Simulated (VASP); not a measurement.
**VASP 6.6.1 run: RbCdF3**

INCAR

```
SIGMA = 0.02
ISMEAR = -1
PREC = Accurate
ISPIN = 2
LCHARG = .FALSE.
GGA = PE
IBRION = -1
ISIF = 2
NSW = 0
AMIX = 0.6
LWAVE = .FALSE.
NBANDS = 29
LASPH = .TRUE.
ENCUT = 520
MAGMOM = -0.5 -0.5 0.5 0.5 0.5
EDIFF = 1E-7
LREAL = .FALSE.
NELM = 120
```

KPOINTS

```
KPOINTS created by Atomic Simulation Environment
0
Gamma
6 6 6
0 0 0
```

POSCAR

```
Rb Cd F
 1.0000000000000000
     4.4145909190513093    0.0000000000000000    0.0000000000000000
     0.0000000000000000    4.4145909190513093    0.0000000000000000
     0.0000000000000000    0.0000000000000000    4.4145909190513093
 Rb  Cd  F
   1   1   3
Cartesian
  0.0000000000000000  0.0000000000000000 -0.0000000000000000
  2.2072954595256546  2.2072954595256546  2.2072954595256546
  2.2072954595256546  2.2072954595256546  0.0000000000000000
  2.2072954595256546  0.0000000000000000  2.2072954595256546
  0.0000000000000000  2.2072954595256546  2.2072954595256546
```

The recommended PBE PAW datasets give the neutral cell 42 valence electrons.

Command

```
mpirun -np 1 vasp_std
```

Q: Predict the outcome of this run.

A: It converged. Results: pressure 3.8 GPa; magnetic moment of the cell 0.00 μB.

OSZICAR

```
N       E                     dE             d eps       ncg     rms          rms(c)
DAV:   1     0.310756556130E+03    0.31076E+03   -0.22951E+04  2320   0.139E+03
DAV:   2    -0.399984826520E+01   -0.31476E+03   -0.30644E+03  2706   0.344E+02
DAV:   3    -0.212629388690E+02   -0.17263E+02   -0.17191E+02  2812   0.851E+01
DAV:   4    -0.216272016789E+02   -0.36426E+00   -0.36393E+00  3322   0.972E+00
DAV:   5    -0.216298715886E+02   -0.26699E-02   -0.26696E-02  2744   0.819E-01    0.144E+01
DAV:   6    -0.196008979633E+02    0.20290E+01   -0.20015E+01  3002   0.517E+01    0.133E+01
DAV:   7    -0.192289978372E+02    0.37190E+00   -0.37281E+00  2500   0.167E+01    0.484E+00
DAV:   8    -0.191911676737E+02    0.37830E-01   -0.57504E-01  2380   0.571E+00    0.388E+00
DAV:   9    -0.192500561522E+02   -0.58888E-01   -0.10770E-01  2390   0.258E+00    0.108E+00
DAV:  10    -0.192495236369E+02    0.53252E-03   -0.98201E-03  2684   0.670E-01    0.335E-01
DAV:  11    -0.192488810867E+02    0.64255E-03   -0.18935E-03  2489   0.342E-01    0.148E-01
DAV:  12    -0.192488660688E+02    0.15018E-04   -0.61578E-04  2410   0.207E-01    0.839E-02
DAV:  13    -0.192489508685E+02   -0.84800E-04   -0.10697E-04  2450   0.953E-02    0.369E-02
DAV:  14    -0.192489648952E+02   -0.14027E-04   -0.79001E-06  2562   0.290E-02    0.112E-02
DAV:  15    -0.192489663095E+02   -0.14143E-05   -0.87713E-07  2654   0.810E-03    0.237E-03
DAV:  16    -0.192489662877E+02    0.21879E-07   -0.14957E-07  1990   0.337E-03
   1 F= -.19248966E+02 E0= -.19248966E+02  d E =-.254998E-12  mag=    -0.0000
```

On sound settings PBE gives a gap of 3.20 eV on its mesh and a pressure of 3.8 GPa for the intended cell.

Cost: the VASP run behind this (5 atoms in its input) took 1.7 min on one MPI rank of Intel Xeon Platinum 8488C. The host was shared with other jobs, which can slow a run.
